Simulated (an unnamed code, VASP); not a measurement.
## Mo (Mo wire along [100], 9 atoms a period): VASP beside the unnamed code

One calculation is typed for both programs; each brings its own data sets. How far apart do they land? Of the first pair: The structure shown is the start of the unnamed-code relaxation below; VASP solves that cell, so the two are compared at the walk's first step.

Calculated with the unnamed code; plane waves, with VASP 6.6.1 beside it; PBE.

**1. The starting structure**

The cell holds 9 atoms: 9 Mo. Cell: a = 13.120 Å, b = 13.120 Å, c = 3.160 Å, α = 90.0°, β = 90.0°, γ = 90.0°. Vacuum lies along a and b. The structure's axis is c.

**2. The unnamed code: relaxation, PBE**

The unnamed code runs on its PAW soft_1 files.

The two programs are compared at the cell with which this relaxation starts, whose forces are those of its first step.

Contents of input.yaml:

```yaml
crystal:
  lattice:
    - [13.12, 0.0, 0.0]
    - [0.0, 13.12, 0.0]
    - [0.0, 0.0, 3.16]
  atoms:
    - { symbol: Mo, position: [0.259146341, 0.5, 0.0] }
    - { symbol: Mo, position: [0.5, 0.259146341, 0.0] }
    - { symbol: Mo, position: [0.5, 0.5, 0.0] }
    - { symbol: Mo, position: [0.5, 0.740853659, 0.0] }
    - { symbol: Mo, position: [0.740853659, 0.5, 0.0] }
    - { symbol: Mo, position: [0.379573171, 0.379573171, 0.5] }
    - { symbol: Mo, position: [0.379573171, 0.620426829, 0.5] }
    - { symbol: Mo, position: [0.620426829, 0.379573171, 0.5] }
    - { symbol: Mo, position: [0.620426829, 0.620426829, 0.5] }
kpoints:
  mp_grid: { grid: [1, 1, 26] }
scf:
  occupations: { method: fermi_dirac, width: 0.05 }
hamiltonian:
  xc: pbe
  pseudopotentials: { kind: paw, paw: { folder: soft_1 } }
relax:
  cell: { fix: [a, b, alpha, beta, gamma] }
  max_steps: 45
  f_tol: 0.03
```

On the command line:

```console
dft run input.yaml --threads 4 --pin off --max-ram 16384MiB --backend cpu --events-out ev --progress --plain --runs-dir out
```

Numbers of over 12 decimals in the logs are rounded to 6 here.

The log of the run:

```text
Engine: dft, aarch64-unknown-linux-gnu
Pseudopotentials: kind: paw
Pseudopotential: Mo, paw, valence charge 14, recommended cutoff 420 eV (normal), soft_1/Mo.paw
Functional definition: PBE
  parameter kappa = 0.804
  parameter beta = 0.066725
  exchange = pbe_x(kappa = kappa, mu = beta*pi^2/3)
  correlation = pbe_c(beta = beta)
Crystal: 9 atoms, lattice volume = 543.945 Å³
Basis set: ecut = 420 eV, 10659 PW (Γ), exchange–correlation on 180×180×48 points (8 copies of the dense FFT grid, shifted against one another)
Bands: 76, of which v1, the nominal top of the filled ones, is band 63 counted from 1 (62 counted from 0)
Symmetry: 16 space group operations
Space group: P4/mmm (ITA 123), of the structure as read, at distance tolerance 8.2e-5 Å
k-points: 14 of 26
Non-local potential: Mo, projectors of the file, l = 0: 3, l = 1: 2, l = 2: 2, l = 3: 1
PAW form: soft (Blöchl's): semilocal exchange-correlation on the pseudo side does not see the compensation charge
PAW one-centre angular grid: Mo, 590 points (default); XC on 64 Gauss nodes
Initial density: superposition of atomic densities (neutral atoms: chi_scale 0, normalization atom)
Initial wavefunctions: pseudopotential atomic-orbital guess
Functional: x = pbe(κ = 0.804, μ = 0.219515), c = pbe(β = 0.066725)
SCF iter   1: F=—  HF=-44598.007331 eV  |F-HF|=—  |Δ(HF+E_count)|=         —  Δρ=5.46e-2  dr2=5.19e1  ethr=3.10e-3  ⟨swp⟩=8.9  Hψ=4719  notcnv=0
preconditioner: auto → LDOS  [metal: Δε(μ)=0.022 eV  Ē_g=3.649 eV  σ=0.050 eV  W_gap=0.11  n_scr=78 (ndim 8)  ℏωp=11.7 eV  f_vac=0.562  D(μ)=16.28/eV (n_scr^D=110)  β→1.0]
SCF iter   2: F=—  HF=-44593.650829 eV  |F-HF|=—  |Δ(HF+E_count)|=    4.36e0  Δρ=4.91e-2  dr2=5.55e1  ethr=3.10e-3  ⟨swp⟩=4.6  Hψ=3027  notcnv=0  defer=6
SCF iter   3: F=—  HF=-44588.974886 eV  |F-HF|=—  |Δ(HF+E_count)|=    4.68e0  Δρ=1.11e-2  dr2=2.84e0  ethr=3.10e-3  ⟨swp⟩=4.1  Hψ=2745  notcnv=0  defer=4
SCF iter   4: F=—  HF=-44588.836114 eV  |F-HF|=—  |Δ(HF+E_count)|=   1.39e-1  Δρ=4.19e-3  dr2=2.86e-1  ethr=2.25e-3  ⟨swp⟩=2.2  Hψ=1365  notcnv=0  defer=3
SCF iter   5: F=—  HF=-44588.803263 eV  |F-HF|=—  |Δ(HF+E_count)|=   3.29e-2  Δρ=2.02e-3  dr2=3.79e-2  ethr=2.27e-4  ⟨swp⟩=3.6  Hψ=2204  notcnv=0  defer=4
SCF iter   6: F=—  HF=-44588.803917 eV  |F-HF|=—  |Δ(HF+E_count)|=   6.54e-4  Δρ=7.62e-4  dr2=6.12e-3  ethr=3.01e-5  ⟨swp⟩=2.1  Hψ=1589  notcnv=0  defer=4
SCF iter   7: F=—  HF=-44588.804562 eV  |F-HF|=—  |Δ(HF+E_count)|=   6.45e-4  Δρ=2.18e-4  dr2=4.64e-4  ethr=4.86e-6  ⟨swp⟩=2.0  Hψ=1391  notcnv=0  defer=4
SCF iter   8: F=—  HF=-44588.804730 eV  |F-HF|=—  |Δ(HF+E_count)|=   1.68e-4  Δρ=8.82e-5  dr2=7.88e-5  ethr=3.68e-7  ⟨swp⟩=2.4  Hψ=1539  notcnv=0  defer=4
SCF iter   9: F=—  HF=-44588.804928 eV  |F-HF|=—  |Δ(HF+E_count)|=   1.98e-4  Δρ=1.73e-5  dr2=2.69e-6  ethr=6.25e-8  ⟨swp⟩=2.2  Hψ=1481  notcnv=0  defer=4
SCF iter  10: F=—  HF=-44588.804931 eV  |F-HF|=—  |Δ(HF+E_count)|=   3.27e-6  Δρ=7.37e-6  dr2=4.41e-7  ethr=2.14e-9  ⟨swp⟩=3.1  Hψ=1725  notcnv=0  defer=4
SCF iter  11: F=-44588.804932 eV  HF=-44588.804932 eV  |F-HF|=1.68e-8  |Δ(HF+E_count)|=   2.55e-7  Δρ=1.93e-6  dr2=2.24e-8  ethr=7.94e-11  ⟨swp⟩=5.5  Hψ=4088  notcnv=0
SCF 1 converged in 11 iterations: F = -44588.804932 eV  dr2 = 2.24e-8
  greatest PAW one-centre occupation: 0.999 electrons in one spin orbital (limit 2), on the Mo atom at site 2 (counted from 0), in its partial waves of l = 0
relax step   1: F+E_penalty+E_count = -44588.80493175 eV  Δ(F+E_penalty+E_count) = +0.000e0 eV  max|allowed force component| = 2.739e0 eV/Å  Δτ_max = 0.0000 Å  P = -5.946 GPa  Ω = 543.945 Å³  fix = [a, b, alpha, beta, gamma]  reactions: a -5.501, b -5.501 GPa  (11 SCF iters, dr2 threshold 1.00e-7 eV, accepted)
[...]
relax step   4: F+E_penalty+E_count = -44590.81627693 eV  Δ(F+E_penalty+E_count) = -1.208e-2 eV  max|allowed force component| = 1.305e-1 eV/Å  Δτ_max = 0.0457 Å  P = +0.034 GPa  Ω = 521.461 Å³  energy of the carried Pulay correction = +1.308e-3 eV  fix = [a, b, alpha, beta, gamma]  reactions: a -0.295, b -0.295 GPa  (7 SCF iters, dr2 threshold 9.00e-7 eV, accepted)
[...]
relax step   5: F+E_penalty+E_count = -44590.84683610 eV  Δ(F+E_penalty+E_count) = -3.056e-2 eV  max|allowed force component| = 9.213e-2 eV/Å  Δτ_max = 0.0297 Å  P = -0.018 GPa  Ω = 525.661 Å³  energy of the carried Pulay correction = +1.059e-3 eV  fix = [a, b, alpha, beta, gamma]  reactions: a -0.101, b -0.101 GPa  (6 SCF iters, dr2 threshold 9.00e-7 eV, accepted)
[...]
relax step   6: F+E_penalty+E_count = -44590.85489690 eV  Δ(F+E_penalty+E_count) = -8.061e-3 eV  max|allowed force component| = 4.400e-3 eV/Å  Δτ_max = 0.0218 Å  P = +0.010 GPa  Ω = 527.051 Å³  energy of the carried Pulay correction = +9.775e-4 eV  fix = [a, b, alpha, beta, gamma]  reactions: a +0.015, b +0.015 GPa  (7 SCF iters, dr2 threshold 5.31e-7 eV, accepted)
[...]
relax step   7: F+E_penalty+E_count = -44590.85369775 eV  Δ(F+E_penalty+E_count) = +1.199e-3 eV  max|allowed force component| = 4.298e-3 eV/Å  Δτ_max = 0.0000 Å  P = +0.013 GPa  Ω = 527.051 Å³  fix = [a, b, alpha, beta, gamma]  reactions: a +0.018, b +0.018 GPa  stress off target by 2.47e-3 GPa on what of the cell is left free  SCF on the basis re-selected at this cell (its energy is not comparable with the rows above)  (7 SCF iters)
basis re-selected at this cell: Δ(F+E_penalty+E_count) = +1.199e-3 eV, ΔP = +0.002 GPa vs the last step (what re-selecting the basis moved, of the pressure what is left beyond the Pulay correction that the steps carried, after the strain that the cell walked since its last selection, with what the two solves' SCF thresholds leave and, on support functions, any second-order correction that the steps lacked; it is no m [...]
SCF converged after 7 iterations
Free energy (F): -44590.853698 eV
Harris-Foulkes:  -44590.853698 eV  (|F-HF|=0.00e0)
Internal energy: -44590.762118 eV  (E = F + TS)
E sigma→0 (E₀):  -44590.807908 eV
Entropy (-TS):   -0.091580 eV (-10.176 meV/atom)
Fermi energy:    2.770372 eV
--- Per-component energies (eV) ---
  E_band       = -2774.122227
  E_kinetic    = 3799.877921
  E_local      = -61241.752256  (includes V_loc(G=0)·N_el)
  E_nonlocal   = 1352.478175
  E_hartree    = 28362.467908
  E_xc         = -1575.050490
  E_vxc        = -1962.166578  (∫ρ·V_xc dr)
  E_paw        = -28912.737186  (= ΣΔE_a)
  E_vpaw       = -1447.495025  (= ΣTr[D̂ρ^β])
  E_aug_tail   = 0.000430  (compensation charges beyond the density's cutoff)
  E_ewald      = 13623.953380
  E_smearing   = -0.091580  (= −TS)
  E_closure    = 0.000000  (closes the sum)
  Σ components = -44590.853698   (vs F -44590.853698, Δ=0.00e0)
--- Forces (eV/Å), atoms counted from 1 ---
  atom   1  Mo     0.00125995     0.00000000     0.00000000
  atom   2  Mo     0.00000000     0.00125995     0.00000000
  atom   3  Mo    -0.00000000     0.00000000     0.00000000
  atom   4  Mo     0.00000000    -0.00125995     0.00000000
  atom   5  Mo    -0.00125995     0.00000000     0.00000000
  atom   6  Mo     0.00429812     0.00429812     0.00000000
  atom   7  Mo     0.00429812    -0.00429812     0.00000000
  atom   8  Mo    -0.00429812     0.00429812     0.00000000
  atom   9  Mo    -0.00429812    -0.00429812     0.00000000
  max |Σ_I F_I| component: 1.73e-18 eV/Å
--- Stress (GPa, compression-positive) ---
        0.018169       0.000000       0.000000
        0.000000       0.018169       0.000000
        0.000000       0.000000       0.002472
  P = ⅓ Tr σ = 0.0129 GPa (0.129 kbar)
--- Relaxed structure (6 steps of the walk, 6 accepted, 1 SCFs on fresh bases) ---
  F+E_penalty+E_count = -44590.85369775 eV   max|allowed force component| = 4.298e-3 eV/Å   (the final SCF, on the basis selected at the relaxed cell)
  cell:  # Å, volume = 527.0511 Å³
    - [13.12, 0.0, 0.0]
    - [0.0, 13.12, 0.0]
    - [0.0, 0.0, 3.061858]
  atoms:
    - { symbol: Mo, position: [0.279901, 0.500000, 0.0] }
    - { symbol: Mo, position: [0.500000, 0.279901, 0.0] }
    - { symbol: Mo, position: [0.500000, 0.500000, 0.0] }
    - { symbol: Mo, position: [0.500000, 0.720099, 0.0] }
    - { symbol: Mo, position: [0.720099, 0.500000, 0.0] }
    - { symbol: Mo, position: [0.378452, 0.378452, 0.500000] }
    - { symbol: Mo, position: [0.378452, 0.621548, 0.500000] }
    - { symbol: Mo, position: [0.621548, 0.378452, 0.500000] }
    - { symbol: Mo, position: [0.621548, 0.621548, 0.500000] }
```

Wall time 78 s (4 threads of Arm Neoverse V1, shared host); peak memory 1.4 GiB.

Reading the cycles: dr2 is the Hartree energy of the density residual (eV), the measure of convergence; HF is the Harris–Foulkes estimate of the energy, which meets the free energy F at convergence.

**3. VASP: single point, PBE, start cell, pair 1**

The same cell, functional, mesh and smearing now go to VASP, with its own data sets.

Lines of VASP's logs that name or quote its potential files are left out.

Contents of INCAR:

```
SYSTEM = Mo
PREC = Accurate
ENCUT = 400
EDIFF = 1E-06
NELM = 120
ISMEAR = -1
SIGMA = 0.05
LREAL = .FALSE.
ALGO = Normal
GGA = PE
NBANDS = 78
LASPH = .TRUE.
LORBIT = 11
LWAVE = .FALSE.
LCHARG = .FALSE.
ISIF = 2
GGA_COMPAT = .FALSE.
KPAR = 2
```

Contents of POSCAR:

```
Mo
1.0
   13.1200000000      0.0000000000      0.0000000000
    0.0000000000     13.1200000000      0.0000000000
    0.0000000000      0.0000000000      3.1600000000
Mo
9
Direct
    0.2591463415      0.5000000000      0.0000000000
    0.5000000000      0.2591463415      0.0000000000
    0.5000000000      0.5000000000      0.0000000000
    0.5000000000      0.7408536585      0.0000000000
    0.7408536585      0.5000000000      0.0000000000
    0.3795731707      0.3795731707      0.5000000000
    0.3795731707      0.6204268293      0.5000000000
    0.6204268293      0.3795731707      0.5000000000
    0.6204268293      0.6204268293      0.5000000000
```

Contents of KPOINTS:

```
Automatic mesh
0
Gamma
1 1 26
0 0 0
```

PAW data sets: Mo_sv (PBE family, release 64).

On the command line:

```console
mpirun -np 2 vasp_std
```

The log of the run:

```text
[banner, memory and clock lines left out]
running    2 mpi-ranks, on    1 nodes
 distrk:  each k-point on    1 cores,    2 groups
 distr:  one band on    1 cores,    1 groups

 POSCAR found type information on POSCAR Mo
 POSCAR found :  1 types and       9 ions
 LDA part: xc-table for (Slater+PW92), standard interpolation
 POSCAR, INCAR and KPOINTS ok, starting setup
 FFT: planning ... GRIDC
 FFT: planning ... GRID_SOFT
 FFT: planning ... GRID
 WAVECAR not read
 entering main loop
       N       E                     dE             d eps       ncg     rms          rms(c)
DAV:   1     0.899169739026E+03    0.89917E+03   -0.72309E+04  3288   0.115E+03
DAV:   2    -0.476448736686E+02   -0.94681E+03   -0.91778E+03  2564   0.352E+02
DAV:   3    -0.893920834296E+02   -0.41747E+02   -0.39369E+02  2736   0.551E+01
DAV:   4    -0.920690391439E+02   -0.26770E+01   -0.25573E+01  3072   0.926E+00
DAV:   5    -0.921878748526E+02   -0.11884E+00   -0.11587E+00  2946   0.166E+00    0.295E+01
DAV:   6    -0.897290213802E+02    0.24589E+01   -0.59504E+01  2944   0.257E+01    0.206E+01
DAV:   7    -0.915784528010E+02   -0.18494E+01   -0.85286E+01  2866   0.267E+01    0.221E+01
DAV:   8    -0.832272504596E+02    0.83512E+01   -0.36728E+01  2742   0.150E+01    0.611E+00
DAV:   9    -0.828959580835E+02    0.33129E+00   -0.26284E+00  2934   0.561E+00    0.348E+00
DAV:  10    -0.828706619187E+02    0.25296E-01   -0.16218E-01  2856   0.131E+00    0.303E+00
DAV:  11    -0.828198226750E+02    0.50839E-01   -0.19014E-01  2728   0.166E+00    0.902E-01
DAV:  12    -0.828124782769E+02    0.73444E-02   -0.48029E-02  3072   0.863E-01    0.427E-01
DAV:  13    -0.828142964792E+02   -0.18182E-02   -0.87267E-03  2842   0.344E-01    0.147E-01
DAV:  14    -0.828170517267E+02   -0.27552E-02   -0.44663E-03  2936   0.220E-01    0.133E-01
DAV:  15    -0.828177167508E+02   -0.66502E-03   -0.15828E-03  2580   0.153E-01    0.491E-02
DAV:  16    -0.828180893012E+02   -0.37255E-03   -0.51665E-04  2912   0.816E-02    0.311E-02
DAV:  17    -0.828184580887E+02   -0.36879E-03   -0.13545E-04  2714   0.393E-02    0.139E-02
DAV:  18    -0.828187904779E+02   -0.33239E-03   -0.30488E-05  2536   0.193E-02    0.916E-03
DAV:  19    -0.828189103952E+02   -0.11992E-03   -0.91425E-06  2336   0.873E-03    0.475E-03
DAV:  20    -0.828189855585E+02   -0.75163E-04   -0.74522E-06  1936   0.681E-03    0.334E-03
DAV:  21    -0.828190031530E+02   -0.17594E-04   -0.24681E-06  1840   0.626E-03    0.188E-03
DAV:  22    -0.828190051212E+02   -0.19682E-05   -0.30438E-07  1600   0.196E-03    0.109E-03
DAV:  23    -0.828190056848E+02   -0.56358E-06   -0.12099E-07  1472   0.141E-03
   1 F= -.82819006E+02 E0= -.82759530E+02  d E =-.118951E+00
```

Hardware: 2 MPI ranks of Intel Xeon Platinum 8259CL at 2.50GHz (Skylake/Cascade Lake), shared host.

From OUTCAR (step 3):

```text
ion  position               nearest neighbor table
   1  0.259  0.500  0.000-   6 2.74   7 2.74   6 2.74   7 2.74   3 3.16
   2  0.500  0.259  0.000-   6 2.74   8 2.74   6 2.74   8 2.74   3 3.16
   3  0.500  0.500  0.000-   6 2.74   7 2.74   8 2.74   9 2.74   6 2.74   7 2.74   8 2.74   9 2.74
                             1 3.16   2 3.16   4 3.16   5 3.16
   4  0.500  0.741  0.000-   7 2.74   9 2.74   7 2.74   9 2.74   3 3.16
   5  0.741  0.500  0.000-   8 2.74   9 2.74   8 2.74   9 2.74   3 3.16
   6  0.380  0.380  0.500-   1 2.74   2 2.74   1 2.74   2 2.74   3 2.74   3 2.74   8 3.16   7 3.16

  LATTYP: Found a simple tetragonal cell.
 ALAT       =    13.1200000000
 C/A-ratio  =     0.2408536585

 Subroutine GETGRP returns: Found 16 space group operations
 (whereof 16 operations were pure point group operations)

The static configuration has the point symmetry D_4h.

 Found     14 irreducible k-points:

   k-points           NKPTS =     14   k-points in BZ     NKDIM =     14   number of bands    NBANDS=     78

   dimension x,y,z NGX =    90 NGY =   90 NGZ =   24
   dimension x,y,z NGXF=   180 NGYF=  180 NGZF=   48

   ENCUT  =  400.0 eV  29.40 Ry    5.42 a.u.  21.40 21.40  5.15*2*pi/ulx,y,z

   NELECT =     126.0000    total number of electrons

 k-points in reciprocal lattice and weights: Automatic mesh
   0.00000000  0.00000000  0.00000000       0.038
   0.00000000  0.00000000  0.03846154       0.077
   0.00000000  0.00000000  0.07692308       0.077
   0.00000000  0.00000000  0.11538462       0.077
   0.00000000  0.00000000  0.15384615       0.077
   0.00000000  0.00000000  0.19230769       0.077
   0.00000000  0.00000000  0.23076923       0.077
   0.00000000  0.00000000  0.26923077       0.077
   0.00000000  0.00000000  0.30769231       0.077
[...]
0.00000000  0.00000000  0.46153846       0.077
   0.00000000  0.00000000  0.50000000       0.038

 average (electrostatic) potential at core
       1 -81.1732       2 -81.1732       3 -81.6105       4 -81.1732       5 -81.1732
       6 -81.4832       7 -81.4832       8 -81.4832       9 -81.4832

 E-fermi :   0.4061

 k-point     1 :       0.0000    0.0000    0.0000
  band No.  band energies     occupation
    ...
     59      -0.3911      2.00000
     60       0.0524      1.99831
     61       0.0737      1.99741
     62       0.4585      0.51978
     63       0.4585      0.51978
     64       0.5064      0.23752
     65       0.5915      0.04793
     66       0.6287      0.02307
     67       0.7363      0.00271
     68       0.8311      0.00041
    ...

 k-point     2 :       0.0000    0.0000    0.0385
  band No.  band energies     occupation
    ...
     60       0.0714      1.99753
     61       0.1217      1.99325
     62       0.4224      0.83849
     63       0.4555      0.54302
     64       0.4555      0.54302
     65       0.5709      0.07142
     66       0.6316      0.02178
     67       0.6321      0.02158
     68       0.8307      0.00041
     69       0.8429      0.00032
    ...

 k-point     3 :       0.0000    0.0000    0.0769
  band No.  band energies     occupation
    ...
     61       0.2253      1.94764
     62       0.2694      1.87807
     63       0.3939      1.12176
     64       0.3939      1.12176
     65       0.4183      0.87934
     66       0.5230      0.17629
     67       0.6529      0.01429
     68       0.7019      0.00538
     69       0.7019      0.00538
     70       0.8296      0.00042
    ...

  Total      -19.3219929    -19.3219929    -23.7635485      0.0000000      0.0000000      0.0000000
  in kB      -56.9125110    -56.9125110    -69.9950168      0.0000000      0.0000000      0.0000000
  external PRESSURE =     -61.2733463 kB  Pullay stress =       0.0000000 kB

  energy-cutoff  :      400.00
  volume of cell :      543.94
      direct lattice vectors                 reciprocal lattice vectors
    13.120000000  0.000000000  0.000000000     0.076219512  0.000000000  0.000000000
     0.000000000 13.120000000  0.000000000     0.000000000  0.076219512  0.000000000
     0.000000000  0.000000000  3.160000000     0.000000000  0.000000000  0.316455696

 POSITION                                       TOTAL-FORCE (eV/Angst)
 -----------------------------------------------------------------------------------
      3.40000      6.56000      0.00000         2.712234      0.000000     -0.000000
      6.56000      3.40000      0.00000        -0.000000      2.712234     -0.000000
      6.56000      6.56000      0.00000        -0.000000      0.000000      0.000000
      6.56000      9.72000      0.00000        -0.000000     -2.712234      0.000000
      9.72000      6.56000      0.00000        -2.712234      0.000000      0.000000
      4.98000      4.98000      1.58000         0.224591      0.224591      0.000000
      4.98000      8.14000      1.58000         0.224591     -0.224591     -0.000000
      8.14000      4.98000      1.58000        -0.224591      0.224591      0.000000
      8.14000      8.14000      1.58000        -0.224591     -0.224591      0.000000
 -----------------------------------------------------------------------------------
    total drift:                                0.000000      0.000000     -0.000000

  FREE ENERGIE OF THE ION-ELECTRON SYSTEM (eV)
  ---------------------------------------------------
  free  energy   TOTEN  =       -82.8190056848 eV

  energy  without entropy=      -82.7000544861  energy(sigma->0) =      -82.75953009

 total charge
# of ion       s       p       d       tot
------------------------------------------
    1        2.362   6.048   3.894  12.304
    2        2.362   6.048   3.894  12.304
    3        2.368   6.200   3.873  12.440
    4        2.362   6.048   3.894  12.304
    5        2.362   6.048   3.894  12.304
    6        2.356   6.142   3.807  12.306
    7        2.356   6.142   3.807  12.306
    8        2.356   6.142   3.807  12.306
    9        2.356   6.142   3.807  12.306
--------------------------------------------------
tot         21.241  54.960  34.677 110.878

[... 3 further parts left out ...]
```

(Continued in part 2 of 2.)

[Lines on the potential files, build, host, timing and source positions are cut from VASP's logs without a mark.]

[Logs are printed without paths, hosts, clocks, repeated set-up lines and the standing remarks that a program may print on its own settings, such as how far it seeks lower states.]

[Hosts, paths, dates, database ids (printed as entryN), source tags and the programs' standing remarks are cut or masked in the printed files.]

[VASP runs that did not converge can be left out without a line of their own.]
